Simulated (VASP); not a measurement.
SnS₂ (space group P6_3mc): computed properties

Level of theory: r2SCAN meta-GGA, VASP's PBE PAW potentials (set 64) (plane waves; VASP 6.6.1).

* **space group**: P6_3mc (186)
* **cell**: a = 3.675 Å, b = 3.675 Å, c = 12.332 Å, α = 90.00°, β = 90.00°, γ = 120.00°
* **volume per atom**: 24.04 Å³/atom
* **band gap (over mesh and band path)**: 1.73 eV
* **smallest direct gap (over mesh and band path)**: 1.96 eV
* **band-edge character**: indirect, K-Γ at 0.60 to M
* **density**: 4.21 g/cm³

Space group P6₃mc (No. 186); a = b = 3.6754 Å, c = 12.3317 Å, α = β = 90.00°, γ = 120.00°

```json
[
 {"atom": "Sn", "site": "2b", "symmetry": "3m.", "x": "0.6667", "y": "0.3333", "z": "0.1250"},
 {"atom": "S", "site": "2b", "symmetry": "3m.", "x": "0.3333", "y": "0.6667", "z": "0.2434"},
 {"atom": "S", "site": "2a", "symmetry": "3m.", "x": "0.0000", "y": "0.0000", "z": "0.0065"}
]
```

The path is coarsely sampled, so an indirect gap can come out somewhat too large. Unless said otherwise, spin-orbit coupling is left out, though it shifts the bands of the heavy elements here.

The structure comes from a computed database's SnS2 entry (P6_3mc); how it stands against other phases isn't given here. It was relaxed first. Symmetry was kept, so distortions that lower it aren't found.
